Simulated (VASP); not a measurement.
Computed with LDA (Ceperley-Alder, Perdew-Zunger), VASP's LDA PAW potentials (set 64) (plane waves; VASP).

The input files of a VASP run:

**KPOINTS**
```
K-points
0
G
4 4 4
```

**POSCAR**
```
PbI2
7.344840
  0.6356168412   0.0000000000   0.0000000000
 -0.3178084206   0.5504603232   0.0000000000
  0.0000000000   0.0000000000   1.0000000000
Pb I
1 2
Direct
  0.0000000000   0.0000000000   0.0000000000
  0.6666670000   0.3333330000   0.7409500000
  0.3333330000   0.6666670000   0.2590500000
```

**INCAR**
```
SYSTEM  =  PbI2
PREC  =  Accurate; ENCUT  =  150; LREAL  =  .FALSE.
LASPH  =  .TRUE.
EDIFF  =  1E-6; NELM  =  100; ALGO  =  Normal
LMAXMIX  =  4
ISMEAR  =  0; SIGMA  =  0.01
ISIF  =  2
LWAVE  =  .FALSE.; LCHARG  =  .FALSE.
```

POTCAR, in this order: Pb_d I (LDA.64 set). Program: vasp_std.

Output of the run:

OSZICAR:
```
       N       E                     dE             d eps       ncg     rms          rms(c)
DAV:   1     0.964116649425E+02    0.96412E+02   -0.68811E+03   580   0.477E+02
DAV:   2    -0.993353081929E+00   -0.97405E+02   -0.95261E+02   622   0.174E+02
DAV:   3    -0.506979090521E+01   -0.40764E+01   -0.40684E+01   508   0.340E+01
DAV:   4    -0.511803000464E+01   -0.48239E-01   -0.48226E-01   510   0.404E+00
DAV:   5    -0.511865154477E+01   -0.62154E-03   -0.62152E-03   526   0.423E-01    0.781E+00
DAV:   6    -0.446329795075E+01    0.65535E+00   -0.15990E+00   476   0.993E+00    0.478E+00
DAV:   7    -0.441323904330E+01    0.50059E-01   -0.60340E-01   476   0.556E+00    0.165E+00
DAV:   8    -0.441166478824E+01    0.15743E-02   -0.33323E-02   482   0.984E-01    0.451E-01
DAV:   9    -0.441153685920E+01    0.12793E-03   -0.27716E-03   490   0.337E-01    0.648E-02
DAV:  10    -0.441147412636E+01    0.62733E-04   -0.40768E-04   502   0.165E-01    0.263E-02
DAV:  11    -0.441147647256E+01   -0.23462E-05   -0.22868E-05   488   0.269E-02    0.148E-02
DAV:  12    -0.441147740723E+01   -0.93466E-06   -0.38686E-06   490   0.111E-02
   1 F= -.44114774E+01 E0= -.44114774E+01  d E =-.580186E-54
```

File OUTCAR:
```
------------------------ aborting loop because EDIFF is reached ----------------------------------------
  FORCE on cell =-STRESS in cart. coord.  units (eV):
  Direction    XX          YY          ZZ          XY          YZ          ZX
  --------------------------------------------------------------------------------------
  Total      -63.1480445    -63.1480426    -63.6514098      0.0000000     -0.0000000      0.0000000
  in kB     -729.7969667   -729.7969444   -735.6143193      0.0000000     -0.0000000      0.0000000
  external PRESSURE =    -731.7360768 kB  Pullay stress =       0.0000000 kB
  volume of cell :      138.63
      direct lattice vectors                 reciprocal lattice vectors
     4.668504000  0.000000000  0.000000000     0.214201380  0.123669226  0.000000000
    -2.334252000  4.043043000  0.000000000     0.000000000  0.247338453  0.000000000
     0.000000000  0.000000000  7.344840000     0.000000000  0.000000000  0.136150005
  FREE ENERGIE OF THE ION-ELECTRON SYSTEM (eV)
  ---------------------------------------------------
  free  energy   TOTEN  =        -4.4114774072 eV

  energy  without entropy=       -4.4114774072  energy(sigma->0) =       -4.41147741
```
(Selected blocks of OUTCAR.)

At this cut-off the stress carries a Pulay error, which pulls relaxed volumes low.

The structure comes from a computed database's PbI2 entry; how it stands against other phases isn't given here. The cell was not relaxed at this level. The run is one of a series of settings (ENCUT = 150, GGA removed, KPOINTS 4×4×4 Γ-centred mesh, POTCAR Pb_d I (LDA.64 set) against the base run), some of them coarse on purpose.
